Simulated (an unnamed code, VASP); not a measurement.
**TaC (linear Ta-C chain): VASP beside the unnamed code**

Aim: how closely do two programs agree when they are given the same cell, functional and k mesh? The structure shown is the end of the unnamed-code relaxation below.

Program: the unnamed code. Level of theory: plane waves, with VASP 6.6.1 beside it; PBE. Results are calculated unless marked as measured.

## (1) Starting point

The cell holds 2 atoms: 1 Ta and 1 C. Cell: a = 7.500 Å, b = 7.500 Å, c = 3.913 Å, α = 90.0°, β = 90.0°, γ = 90.0°. Vacuum lies along a and b. The structure's axis is c.

## (2) the unnamed code: relaxation, PBE

The unnamed code runs on its default PAW (the set named soft_2) files.

This run makes the geometry at which the two programs are then compared.

input.yaml reads:

```yaml
crystal:
  lattice:
    - [7.5, 0.0, 0.0]
    - [0.0, 7.5, 0.0]
    - [0.0, 0.0, 4.7724]
  atoms:
    - { symbol: Ta, position: [0.5, 0.5, 0.0], spin: 2.0 }
    - { symbol: C, position: [0.5, 0.5, 0.5] }
magnetization:
  spin_polarized: true
kpoints:
  mp_grid: { grid: [1, 1, 17] }
scf:
  occupations: { method: fermi_dirac, width: 0.05 }
hamiltonian:
  xc: pbe
relax:
  cell: { fix: [a, b, alpha, beta, gamma] }
  max_steps: 60
```

The run is started by

```bash
$ dft run input.yaml --threads 4 --pin off --max-ram 8192MiB --backend cpu --events-out ev --progress --plain --runs-dir out
```

Numbers of over 12 decimals in the logs are rounded to 6 here.

Log:

```text
Engine: dft, x86_64-unknown-linux-gnu
Pseudopotentials: kind: paw
Pseudopotential: Ta, paw, valence charge 13, recommended cutoff 420 eV (normal), Ta.paw
Pseudopotential: C, paw, valence charge 4, recommended cutoff 420 eV (normal), C.paw
Functional definition: PBE
  parameter kappa = 0.804
  parameter beta = 0.066725
  exchange = pbe_x(kappa = kappa, mu = beta*pi^2/3)
  correlation = pbe_c(beta = beta)
Crystal: 2 atoms, lattice volume = 268.447 Å³
Basis set: ecut = 420 eV, 5247 PW (Γ), exchange–correlation on 108×108×64 points (8 copies of the dense FFT grid, shifted against one another)
Bands: 14, of which v1, the nominal top of the filled ones, is band 9 counted from 1 (8 counted from 0)
Symmetry: 16 space group operations
Space group: P4/mmm (ITA 123), of the structure as read, at distance tolerance 6.5e-5 Å
Magnetic group: BNS 123.339 (UNI 999), of the structure as read, at distance tolerance 6.5e-5 Å
k-points: 9 of 17
Non-local potential: Ta, projectors of the file, l = 0: 3, l = 1: 2, l = 2: 2, l = 3: 1
Non-local potential: C, projectors of the file, l = 0: 2, l = 1: 2, l = 2: 1
PAW form: soft (Blöchl's): semilocal exchange-correlation on the pseudo side does not see the compensation charge
PAW one-centre angular grid: Ta, 590 points (default); XC on 64 Gauss nodes
PAW one-centre angular grid: C, 110 points (default); XC on 64 Gauss nodes
Initial density: superposition of atomic densities (neutral atoms: chi_scale 0, normalization atom)
Starting moments: Σ|m| = 2 μB on 1 of 2 sites
Initial wavefunctions: pseudopotential atomic-orbital guess
Functional: x = pbe(κ = 0.804, μ = 0.219515), c = pbe(β = 0.066725)
SCF iter   1: F=—  HF=-10175.995565 eV  |F-HF|=—  |Δ(HF+E_count)|=         —  Δρ=3.15e-2 (↑2.82e-2 ↓3.15e-2)  dr2=2.26e1  dr2_m=1.70e-1  M=1.000 μB ∫|m|=1.579 μB  β_m=0.30  ethr=3.10e-3  ⟨swp⟩=4.4  Hψ=1200  notcnv=0
Mixer restart at iter 1: flushing history
preconditioner: auto → LDOS  [metal: Δε(μ)=0.047 eV  Ē_g=5.638 eV  σ=0.050 eV  W_gap=0.22  n_scr=22 (ndim 8)  ℏωp=6.8 eV  f_vac=0.605  D(μ)=10.58/eV (n_scr^D=80)]
spin=Collinear: LDOS preconditioning applied to the charge; magnetization (m = ρ↑ − ρ↓) channel mixes plain (no charge-response kernel on spin).
SCF iter   2: F=—  HF=-10173.506992 eV  |F-HF|=—  |Δ(HF+E_count)|=    2.49e0  Δρ=1.21e-2 (↑9.64e-3 ↓1.21e-2)  dr2=1.04e0  dr2_m=4.49e-2  M=1.984 μB ∫|m|=2.159 μB  β_m=0.31  ethr=3.10e-3  ⟨swp⟩=3.0  Hψ=635  notcnv=0  defer=9
SCF iter   3: F=—  HF=-10173.508284 eV  |F-HF|=—  |Δ(HF+E_count)|=   1.29e-3  Δρ=8.46e-3 (↑7.65e-3 ↓8.46e-3)  dr2=4.67e-1  dr2_m=4.04e-2  M=2.068 μB ∫|m|=2.213 μB  β_m=0.59  ethr=3.10e-3  ⟨swp⟩=1.6  Hψ=335  notcnv=0  defer=9
SCF iter   4: F=—  HF=-10173.676419 eV  |F-HF|=—  |Δ(HF+E_count)|=   1.68e-1  Δρ=6.16e-3 (↑6.16e-3 ↓2.92e-3)  dr2=9.35e-2  dr2_m=2.68e-2  M=2.288 μB ∫|m|=2.375 μB  β_m=0.80  ethr=2.75e-3  ⟨swp⟩=2.2  Hψ=429  notcnv=0  defer=9
SCF iter   5: F=—  HF=-10173.733360 eV  |F-HF|=—  |Δ(HF+E_count)|=         —  Δρ=2.59e-3 (↑2.59e-3 ↓2.39e-3)  dr2=4.39e-2  dr2_m=8.08e-4  M=2.295 μB ∫|m|=2.367 μB  β_m=0.80  ethr=5.50e-4  ⟨swp⟩=2.9  Hψ=561  notcnv=0  defer=3
Mixer restart at iter 5: flushing history
SCF iter   6: F=—  HF=-10173.728964 eV  |F-HF|=—  |Δ(HF+E_count)|=   4.40e-3  Δρ=6.78e-4 (↑6.78e-4 ↓5.47e-4)  dr2=1.21e-3  dr2_m=6.30e-4  M=2.341 μB ∫|m|=2.397 μB  β_m=0.78  ethr=2.58e-4  ⟨swp⟩=2.4  Hψ=449  notcnv=0  defer=3
SCF iter   7: F=—  HF=-10173.729710 eV  |F-HF|=—  |Δ(HF+E_count)|=   7.46e-4  Δρ=5.09e-4 (↑5.09e-4 ↓3.65e-4)  dr2=3.83e-4  dr2_m=4.40e-4  M=2.367 μB ∫|m|=2.408 μB  β_m=0.89  ethr=7.10e-6  ⟨swp⟩=2.2  Hψ=459  notcnv=0  defer=3
SCF iter   8: F=—  HF=-10173.730604 eV  |F-HF|=—  |Δ(HF+E_count)|=   8.95e-4  Δρ=4.12e-4 (↑4.12e-4 ↓4.04e-4)  dr2=7.09e-5  dr2_m=3.91e-4  M=2.411 μB ∫|m|=2.431 μB  β_m=0.94  ethr=2.25e-6  ⟨swp⟩=2.1  Hψ=402  notcnv=0  defer=3
SCF iter   9: F=—  HF=-10173.731467 eV  |F-HF|=—  |Δ(HF+E_count)|=   8.63e-4  Δρ=4.09e-4 (↑3.84e-4 ↓4.09e-4)  dr2=8.78e-5  dr2_m=3.57e-4  M=2.458 μB ∫|m|=2.460 μB  β_m=0.71  ethr=4.17e-7  ⟨swp⟩=2.8  Hψ=496  notcnv=0  defer=3
SCF iter  10: F=—  HF=-10173.734095 eV  |F-HF|=—  |Δ(HF+E_count)|=         —  Δρ=8.56e-4 (↑8.56e-4 ↓8.32e-4)  dr2=1.30e-4  dr2_m=1.72e-3  M=2.567 μB ∫|m|=2.567 μB  β_m=0.97  ethr=4.17e-7  ⟨swp⟩=3.3  Hψ=489  notcnv=0  defer=3
Mixer restart at iter 10: flushing history
SCF iter  11: F=—  HF=-10173.736445 eV  |F-HF|=—  |Δ(HF+E_count)|=   2.35e-3  Δρ=1.06e-3 (↑1.06e-3 ↓9.71e-4)  dr2=1.39e-4  dr2_m=2.53e-3  M=2.661 μB ∫|m|=2.661 μB  β_m=0.41  ethr=4.17e-7  ⟨swp⟩=3.6  Hψ=521  notcnv=0  defer=3
SCF iter  12: F=-10173.738914 eV  HF=-10173.739424 eV  |F-HF|=5.10e-4  |Δ(HF+E_count)|=   2.98e-3  Δρ=1.22e-3 (↑1.22e-3 ↓1.13e-3)  dr2=1.74e-4  dr2_m=3.38e-3  M=2.756 μB ∫|m|=2.756 μB  β_m=0.30  ethr=4.17e-7  ⟨swp⟩=3.1  Hψ=426  notcnv=0  defer=3
[...]
SCF iter   8: F=-10175.829636 eV  HF=-10175.829636 eV  |F-HF|=5.62e-9  |Δ(HF+E_count)|=   3.13e-8  Δρ=1.65e-6 (↑1.65e-6 ↓5.10e-7)  dr2=9.24e-9  dr2_m=1.42e-9  M=1.631 μB ∫|m|=1.817 μB  ethr=2.65e-10  ⟨swp⟩=2.0  Hψ=812  notcnv=0
SCF 6 converged in 8 iterations: F = -10175.829636 eV  dr2 = 9.24e-9
relax step   6: F+E_penalty+E_count = -10175.82963563 eV  Δ(F+E_penalty+E_count) = -2.383e-2 eV  max|allowed force component| = 9.466e-30 eV/Å  Δτ_max = 0.0000 Å  P = -0.076 GPa  Ω = 220.317 Å³  energy of the carried Pulay correction = +6.867e-3 eV  fix = [a, b, alpha, beta, gamma]  reactions: a -0.060, b -0.060 GPa  (8 SCF iters, dr2 threshold 2.00e-7 eV, accepted)
[...]
relax step   7: F+E_penalty+E_count = -10175.82974945 eV  Δ(F+E_penalty+E_count) = -1.138e-4 eV  max|allowed force component| = 3.155e-30 eV/Å  Δτ_max = 0.0000 Å  P = -0.049 GPa  Ω = 220.118 Å³  energy of the carried Pulay correction = +6.898e-3 eV  fix = [a, b, alpha, beta, gamma]  reactions: a -0.060, b -0.060 GPa  (7 SCF iters, dr2 threshold 2.84e-8 eV, accepted)
[...]
relax step   8: F+E_penalty+E_count = -10175.82761042 eV  Δ(F+E_penalty+E_count) = +2.139e-3 eV  max|allowed force component| = 4.733e-29 eV/Å  Δτ_max = 0.0000 Å  P = -0.062 GPa  Ω = 220.118 Å³  fix = [a, b, alpha, beta, gamma]  reactions: a -0.068, b -0.068 GPa  stress off target by 4.98e-2 GPa on what of the cell is left free  SCF on the basis re-selected at this cell (its energy is not comparable with the rows above)  (11 SCF iters)
basis re-selected at this cell: Δ(F+E_penalty+E_count) = +2.139e-3 eV, ΔP = -0.013 GPa vs the last step (what re-selecting the basis moved, of the pressure what is left beyond the Pulay correction that the steps carried, after the strain that the cell walked since its last selection, with what the two solves' SCF thresholds leave and, on support functions, any second-order correction that the steps lacked; it is no measure of the basis error at this ecutwfc). The dense FFT grid was sized anew with the basis: this SCF ran on 54×54×27 points, the steps before it on 54×54×32, so part of this shift can come from that change (see relax.cell in the input reference). [rest of the remark cut]
SCF converged after 11 iterations
Magnetization: 1.6243 μB (9.3121 up, 7.6879 down)
Absolute magnetization: 1.8203 μB (∫|ρ↑−ρ↓|, with the PAW one-centre terms)
Spin contamination: 0.0410 ħ² per cell (⟨S²⟩ above its minimum at these occupations)
Per-site moments (μB) at R_I (Å): [(0.388247, 0.807098), (-0.073572, 0.807098)]
Free energy (F): -10175.827610 eV
Harris-Foulkes:  -10175.827610 eV  (|F-HF|=3.64e-12)
Internal energy: -10175.794504 eV  (E = F + TS)
E sigma→0 (E₀):  -10175.811057 eV
Entropy (-TS):   -0.033107 eV (-16.553 meV/atom)
Fermi energy:    -2.232701 eV
--- Per-component energies (eV) ---
  E_band       = -410.930298
  E_kinetic    = 445.111735
  E_local      = -2702.461876  (includes V_loc(G=0)·N_el)
  E_nonlocal   = 43.237506
  E_hartree    = 1088.182832
  E_xc         = -260.520907
  E_vxc        = -255.320236  (∫ρ·V_xc dr)
  E_paw        = -8494.726574  (= ΣΔE_a)
  E_vpaw       = -117.863248  (= ΣTr[D̂ρ^β])
  E_aug_tail   = 0.000168  (compensation charges beyond the density's cutoff)
  E_ewald      = -294.617386
  E_smearing   = -0.033107  (= −TS)
  E_closure    = -0.000000  (closes the sum)
  Σ components = -10175.827610   (vs F -10175.827610, Δ=0.00e0)
--- Forces (eV/Å), atoms counted from 1 ---
  atom   1  Ta     0.00000000     0.00000000     0.00000000
  atom   2  C      0.00000000    -0.00000000     0.00000000
  max |Σ_I F_I| component: 9.47e-29 eV/Å
--- Stress (GPa, compression-positive) ---
       -0.068230       0.000000       0.000000
        0.000000      -0.068230       0.000000
        0.000000       0.000000      -0.049783
  P = ⅓ Tr σ = -0.0621 GPa (-0.621 kbar)
--- Relaxed structure (7 steps of the walk, 7 accepted, 1 SCFs on fresh bases) ---
  F+E_penalty+E_count = -10175.82761042 eV   max|allowed force component| = 4.733e-29 eV/Å   (the final SCF, on the basis selected at the relaxed cell)
  cell:  # Å, volume = 220.1178 Å³
    - [7.5, 0.0, 0.0]
    - [0.0, 7.5, 0.0]
    - [0.0, 0.0, 3.913205]
  atoms:
    - { symbol: Ta, position: [0.5, 0.5, 0.0] }
    - { symbol: C, position: [0.5, 0.5, 0.500000] }
```

It took 9.8 s on 4 threads of AMD EPYC 9R14 (Zen 4), shared host; peak memory 0.57 GiB.

In the SCF lines HF is the Harris–Foulkes energy and dr2 the Hartree energy of the density residual, in eV; the loop may stop once dr2 is under the threshold and the program's other checks hold. Hψ counts applications of the Hamiltonian.

## (3) VASP: single point, PBE

The same cell, functional, mesh and smearing now go to VASP, with its own data sets.

Lines of VASP's logs that name or quote its potential files are left out.

INCAR reads:

```
SYSTEM = TaC
PREC = Accurate
ENCUT = 600
EDIFF = 1E-06
NELM = 200
ISMEAR = -1
SIGMA = 0.05
LREAL = .FALSE.
ALGO = Normal
GGA = PE
NBANDS = 15
ISPIN = 2
MAGMOM = 0.39 -0.07
LASPH = .TRUE.
LMAXMIX = 4
LORBIT = 11
LWAVE = .FALSE.
LCHARG = .FALSE.
ISIF = 2
GGA_COMPAT = .FALSE.
```

POSCAR reads:

```
TaC
1.0
    7.5000000000      0.0000000000      0.0000000000
    0.0000000000      7.5000000000      0.0000000000
    0.0000000000      0.0000000000      3.9132047810
Ta C
1 1
Direct
    0.5000000000      0.5000000000      0.0000000000
    0.5000000000      0.5000000000      0.5000000000
```

KPOINTS reads:

```
Automatic mesh
0
Gamma
1 1 17
0 0 0
```

Potentials, in the order of the species: Ta_pv and C (PBE family, release 64).

The run is started by

```bash
$ mpirun -np 1 vasp_std
```

Log:

```text
[banner, memory and clock lines left out]
running    1 mpi-ranks, on    1 nodes
 distrk:  each k-point on    1 cores,    1 groups
 distr:  one band on    1 cores,    1 groups

 POSCAR found type information on POSCAR TaC
 POSCAR found :  2 types and       2 ions
 LDA part: xc-table for (Slater+PW92), standard interpolation
 POSCAR, INCAR and KPOINTS ok, starting setup
 FFT: planning ... GRIDC
 FFT: planning ... GRID_SOFT
 FFT: planning ... GRID
 WAVECAR not read
 entering main loop
       N       E                     dE             d eps       ncg     rms          rms(c)
DAV:   1     0.496307613195E+02    0.49631E+02   -0.70459E+03   684   0.759E+02
DAV:   2    -0.112196818486E+02   -0.60850E+02   -0.54586E+02   721   0.141E+02
DAV:   3    -0.211235062355E+02   -0.99038E+01   -0.96787E+01   760   0.438E+01
DAV:   4    -0.214533966105E+02   -0.32989E+00   -0.32873E+00   620   0.912E+00
DAV:   5    -0.214590329397E+02   -0.56363E-02   -0.56323E-02   688   0.113E+00    0.201E+01
DAV:   6    -0.147809905690E+02    0.66780E+01   -0.27260E+01   617   0.317E+01    0.781E+00
DAV:   7    -0.137397598916E+02    0.10412E+01   -0.34334E+00   589   0.116E+01    0.513E+00
DAV:   8    -0.135536369184E+02    0.18612E+00   -0.34475E-01   582   0.438E+00    0.220E+00
DAV:   9    -0.135306537051E+02    0.22983E-01   -0.79598E-02   603   0.188E+00    0.142E+00
DAV:  10    -0.135313966395E+02   -0.74293E-03   -0.82087E-03   540   0.555E-01    0.134E+00
DAV:  11    -0.135338411803E+02   -0.24445E-02   -0.77012E-04   649   0.155E-01    0.137E+00
DAV:  12    -0.135348778037E+02   -0.10366E-02   -0.61565E-05   732   0.452E-02    0.138E+00
DAV:  13    -0.135298669479E+02    0.50109E-02   -0.75338E-02   540   0.780E-01    0.134E+00
DAV:  14    -0.135303271950E+02   -0.46025E-03   -0.21210E-04   686   0.110E-01    0.136E+00
[...]
DAV:  65    -0.135113168857E+02   -0.10781E-03   -0.18011E-04   540   0.819E-02    0.122E-01
DAV:  66    -0.135111788284E+02    0.13806E-03   -0.10777E-03   585   0.219E-01    0.499E-02
DAV:  67    -0.135112222041E+02   -0.43376E-04   -0.46978E-05   662   0.446E-02    0.337E-02
DAV:  68    -0.135112259844E+02   -0.37803E-05   -0.32228E-06   540   0.122E-02    0.341E-02
DAV:  69    -0.135112196457E+02    0.63386E-05   -0.79214E-06   606   0.191E-02    0.352E-02
DAV:  70    -0.135112326034E+02   -0.12958E-04   -0.11002E-05   540   0.214E-02    0.207E-02
DAV:  71    -0.135112340949E+02   -0.14915E-05   -0.81277E-06   599   0.183E-02    0.694E-03
DAV:  72    -0.135112341373E+02   -0.42405E-07   -0.12715E-06   654   0.767E-03
   1 F= -.13511234E+02 E0= -.13493154E+02  d E =-.361599E-01  mag=    -0.0002
```

From OUTCAR (step 3):

```text
ion  position               nearest neighbor table
   1  0.500  0.500  0.000-   2 1.96   2 1.96
   2  0.500  0.500  0.500-   1 1.96   1 1.96

  LATTYP: Found a simple tetragonal cell.
 ALAT       =     7.5000000000
 C/A-ratio  =     0.5217606375

 Subroutine GETGRP returns: Found 16 space group operations
 (whereof 16 operations were pure point group operations)

The static configuration has the point symmetry D_4h.

 Found      9 irreducible k-points:

   k-points           NKPTS =      9   k-points in BZ     NKDIM =      9   number of bands    NBANDS=     15

   dimension x,y,z NGX =    60 NGY =   60 NGZ =   32
   dimension x,y,z NGXF=   120 NGYF=  120 NGZF=   64

   ENCUT  =  600.0 eV  44.10 Ry    6.64 a.u.  14.98 14.98  7.82*2*pi/ulx,y,z

   NELECT =      15.0000    total number of electrons

 k-points in reciprocal lattice and weights: Automatic mesh
   0.00000000  0.00000000  0.00000000       0.059
   0.00000000  0.00000000  0.05882353       0.118
   0.00000000  0.00000000  0.11764706       0.118
   0.00000000  0.00000000  0.17647059       0.118
   0.00000000  0.00000000  0.23529412       0.118
   0.00000000  0.00000000  0.29411765       0.118
   0.00000000  0.00000000  0.35294118       0.118
   0.00000000  0.00000000  0.41176471       0.118
   0.00000000  0.00000000  0.47058824       0.118

 average (electrostatic) potential at core
       1 -47.6932       2 -57.4047

 E-fermi :  -3.7376

 spin component 1
 k-point     1 :       0.0000    0.0000    0.0000
  band No.  band energies     occupation
    ...
      3     -38.5879      1.00000
      4     -13.6469      1.00000
      5      -4.2032      0.99991
      6      -3.8895      0.95426
      7      -3.8895      0.95426
      8      -3.4636      0.00415
      9      -3.4368      0.00243
     10      -2.7605      0.00000
     11      -2.7605      0.00000
     12      -2.2026      0.00000
    ...

 k-point     2 :       0.0000    0.0000    0.0588
  band No.  band energies     occupation
    ...
      3     -38.5888      1.00000
      4     -13.5941      1.00000
      5      -4.1993      0.99990
      6      -4.1292      0.99960
      7      -4.1292      0.99960
      8      -3.4576      0.00369
      9      -3.4312      0.00218
     10      -2.4798      0.00000
     11      -2.4798      0.00000
     12      -2.4297      0.00000
    ...

 k-point     3 :       0.0000    0.0000    0.1176
  band No.  band energies     occupation
    ...
      3     -38.5914      1.00000
      4     -13.4370      1.00000
      5      -4.5608      1.00000
      6      -4.5608      1.00000
      7      -4.2016      0.99991
      8      -3.4402      0.00261
      9      -3.4152      0.00158
     10      -3.0189      0.00000
     11      -1.9284      0.00000
     12      -1.9284      0.00000
    ...

 k-point     4 :       0.0000    0.0000    0.1765
  band No.  band energies     occupation
    ...
      3     -38.5952      1.00000
      4     -13.1785      1.00000
      5      -4.9886      1.00000
      6      -4.9886      1.00000
      7      -4.3421      0.99999
      8      -3.6870      0.26669
      9      -3.4137      0.00154
     10      -3.3907      0.00097
     11      -1.3122      0.00000
     12      -1.3122      0.00000
    ...

 k-point     5 :       0.0000    0.0000    0.2353
  band No.  band energies     occupation
    ...
      4     -12.8248      1.00000
      5      -5.3664      1.00000
      6      -5.3664      1.00000
      7      -5.0426      1.00000
      8      -3.8884      0.95329
      9      -3.3814      0.00080
     10      -3.3607      0.00053
     11      -0.6922      0.00000
     12      -0.6922      0.00000
     13       1.2339      0.00000
    ...

 k-point     6 :       0.0000    0.0000    0.2941
  band No.  band energies     occupation
    ...
      4     -12.3872      1.00000
      5      -5.9772      1.00000
      6      -5.6786      1.00000
      7      -5.6786      1.00000
      8      -3.8687      0.93236
      9      -3.3474      0.00041
     10      -3.3293      0.00028
     11      -0.1023      0.00000
     12      -0.1023      0.00000
     13       1.4246      0.00000
    ...

  Total       -0.2113726     -0.2113726     -1.6205431     -0.0000000      0.0000000      0.0000000
  in kB       -1.5385238     -1.5385238    -11.7954922     -0.0000000      0.0000000      0.0000000
  external PRESSURE =      -4.9575133 kB  Pullay stress =       0.0000000 kB

  energy-cutoff  :      600.00
  volume of cell :      220.12
      direct lattice vectors                 reciprocal lattice vectors
     7.500000000  0.000000000  0.000000000     0.133333333  0.000000000  0.000000000
     0.000000000  7.500000000  0.000000000     0.000000000  0.133333333  0.000000000
     0.000000000  0.000000000  3.913204781     0.000000000  0.000000000  0.255545022

 POSITION                                       TOTAL-FORCE (eV/Angst)
 -----------------------------------------------------------------------------------
      3.75000      3.75000      0.00000         0.000000      0.000000      0.000000
      3.75000      3.75000      1.95660         0.000000      0.000000      0.000000
 -----------------------------------------------------------------------------------
    total drift:                                0.000000      0.000000     -0.000000

  FREE ENERGIE OF THE ION-ELECTRON SYSTEM (eV)
  ---------------------------------------------------
  free  energy   TOTEN  =       -13.5112341373 eV

  energy  without entropy=      -13.4750742793  energy(sigma->0) =      -13.49315421

 total charge
# of ion       s       p       d       tot
------------------------------------------
    1        0.480   6.106   2.119   8.705
    2        0.958   1.394   0.000   2.352
--------------------------------------------------
tot          1.438   7.500   2.119  11.057

 magnetization (x)
# of ion       s       p       d       tot
------------------------------------------
    1       -0.000  -0.000  -0.000  -0.001
    2       -0.000  -0.000   0.000  -0.000
--------------------------------------------------
tot         -0.000  -0.000  -0.000  -0.001

[... 6 further parts left out ...]
```

## (4) Differences

Known differences besides the potentials themselves: VASP starts from the moments at which the unnamed code ended; the data sets hold 17 valence electrons in the unnamed code (on its default PAW (the set named soft_2) files) and 15 in VASP; the cutoff is 420 eV in the unnamed code and 600 eV in VASP; the unnamed code's pressure holds a Pulay correction, VASP's none; site moments are counted in spheres of each program's own size. Total energies have different zeros and are not compared.

Both answers:

```
          quantity  unnamed  VASP  difference
    pressure (GPa)   -0.06  -0.50       +0.43
 total moment (μB)   -1.62   0.00       -1.62
moment on Ta1 (μB)   -0.39   0.00       -0.39
 moment on C2 (μB)    0.07   0.00       +0.07
```

Without spin-orbit coupling the overall direction of the spins is arbitrary; the signs of the unnamed code's moments are turned here to match VASP's. The two runs ended with unlike total or site moments, perhaps in different magnetic states; the other differences may follow from that, so they don't measure the programs' precision.

## (5) Results

| Quantity | Value |
| --- | --- |
| difference in total moment (single point, PBE) | -1.6 μB |

The difference in total moment is -1.6 μB (single point, PBE). The data sets hold unlike numbers of valence electrons (17 in the unnamed code and 15 in VASP), so part of the differences may come from the potentials. The single point, PBE pair compares unlike magnetic states, so its differences don't measure the programs. The runs of the single point, PBE pair ended with unlike moments, so it says little about numerical agreement. What causes the difference of the single point, PBE pair stays open here. How closely two codes agree says nothing of how well the functional describes the real material.

[Lines on the potential files, build, host, timing and source positions are cut from VASP's logs without a mark.]

[Logs are printed without paths, hosts, clocks, repeated set-up lines and the standing remarks that a program may print on its own settings, such as how far it seeks lower states.]

[Hosts, paths, dates, database ids (printed as entryN), source tags and the programs' standing remarks are cut or masked in the printed files.]

[VASP runs that did not converge can be left out without a line of their own.]
